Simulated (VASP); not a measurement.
Level of theory: PBEsol GGA, VASP's PBE PAW potentials (set 64) (plane waves; VASP).

A VASP calculation is set up with these files.

### POSCAR
```
NbIr
1.0
  2.8385823692   0.0000000000   0.0000000000
  0.0000000000   2.8385823692   0.0000000000
  0.0000000000   0.0000000000   3.8574093498
Nb Ir
1 1
Cartesian
  1.4192911846   1.4192911846   1.9287046749
  0.0000000000   0.0000000000   3.8574093498
```

### INCAR
```
SYSTEM = NbIr
PREC = Accurate
ENCUT = 400
EDIFF = 1E-7
NELM = 100
ALGO = Normal
LREAL = .FALSE.
LASPH = .TRUE.
ISMEAR = 0
SIGMA = 0.05
GGA = PS
LMAXMIX = 6
LWAVE = .FALSE.
LCHARG = .FALSE.
LORBIT = 11
ICHARG = 11
```

### KPOINTS
```
k-points along high-symmetry lines
10
Line-mode
Reciprocal
  0.000000   0.000000   0.000000 ! GAMMA
  0.000000   0.500000   0.000000 ! X

  0.000000   0.500000   0.000000 ! X
  0.500000   0.500000   0.000000 ! M

  0.500000   0.500000   0.000000 ! M
  0.000000   0.000000   0.000000 ! GAMMA

  0.000000   0.000000   0.000000 ! GAMMA
  0.000000   0.000000   0.500000 ! Z

  0.000000   0.000000   0.500000 ! Z
  0.000000   0.500000   0.500000 ! R

  0.000000   0.500000   0.500000 ! R
  0.500000   0.500000   0.500000 ! A

  0.500000   0.500000   0.500000 ! A
  0.000000   0.000000   0.500000 ! Z

  0.000000   0.500000   0.000000 ! X
  0.000000   0.500000   0.500000 ! R

  0.500000   0.500000   0.000000 ! M
  0.500000   0.500000   0.500000 ! A
```

POTCAR, in this order: Nb_sv Ir (PBE.64 set). Program: vasp_std. Read from the step before: CHGCAR.

Output of the run:

### OSZICAR
```
       N       E                     dE             d eps       ncg     rms          rms(c)
DAV:   1     0.189879972355E+03    0.18988E+03   -0.10600E+04  2796   0.124E+03
DAV:   2    -0.990738084122E+01   -0.19979E+03   -0.19447E+03  3134   0.450E+02
DAV:   3    -0.218344505866E+02   -0.11927E+02   -0.11752E+02  5050   0.910E+01
DAV:   4    -0.221445684815E+02   -0.31012E+00   -0.30969E+00  3220   0.127E+01
DAV:   5    -0.221616995044E+02   -0.17131E-01   -0.17128E-01  4724   0.254E+00
DAV:   6    -0.221618977143E+02   -0.19821E-03   -0.19821E-03  3249   0.278E-01
DAV:   7    -0.221619058686E+02   -0.81544E-05   -0.81534E-05  4463   0.502E-02
DAV:   8    -0.221619060294E+02   -0.16072E-06   -0.16096E-06  3451   0.701E-03
DAV:   9    -0.221619060374E+02   -0.80622E-08   -0.80991E-08  3163   0.145E-03
   1 F= -.22161906E+02 E0= -.22161207E+02  d E =-.139796E-02
```

OUTCAR:
```
 val. band max:       11.5766545641   @ k =   0.0000   0.5000   0.5000

 cond. band min:      11.6080018678   @ k =   0.5000   0.5000   0.2778



 k-point     1 :       0.0000    0.0000    0.0000
  band No.  band energies     occupation
      1     -43.6932      2.00000
      2     -19.8247      2.00000
      3     -19.2554      2.00000
      4     -19.2554      2.00000
      5       2.4928      2.00000
      6       5.0857      2.00000
      7       5.5130      2.00000
      8       8.8034      2.00000
      9       8.8034      2.00000
     10      10.0776      2.00000
     11      10.8437      2.00000
     12      12.5794      0.00000
     13      14.8957      0.00000
     14      15.6047      0.00000
     15      15.6388      0.00000

 k-point     2 :       0.0000    0.0556    0.0000
  band No.  band energies     occupation
      1     -43.6896      2.00000
      2     -19.8224      2.00000
      3     -19.2889      2.00000
      4     -19.2528      2.00000
      5       2.5791      2.00000
      6       5.1483      2.00000
      7       5.5737      2.00000
      8       8.7522      2.00000
      9       8.8317      2.00000
     10      10.1285      2.00000
     11      10.7878      2.00000
     12      12.5732      0.00000
     13      14.0991      0.00000
     14      15.4173      0.00000
     15      15.5926      0.00000

 k-point     3 :       0.0000    0.1111    0.0000
  band No.  band energies     occupation
      1     -43.6793      2.00000
      2     -19.8149      2.00000
      3     -19.3843      2.00000
      4     -19.2453      2.00000
      5       2.8328      2.00000
      6       5.3159      2.00000
      7       5.7654      2.00000
      8       8.6105      2.00000
      9       8.9155      2.00000
     10      10.2626      2.00000
     11      10.6310      2.00000
     12      12.5719      0.00000
     13      13.0955      0.00000
     14      14.9925      0.00000
     15      15.4584      0.00000

...
```

The density is held fixed in this step, so its total energy and stress have no physical meaning. Unless said otherwise, spin-orbit coupling is left out, though it shifts the bands of the heavy elements here.

The structure comes from a computed database's NbIr entry (P4/mmm); how it stands against other phases isn't given here. It was relaxed first.
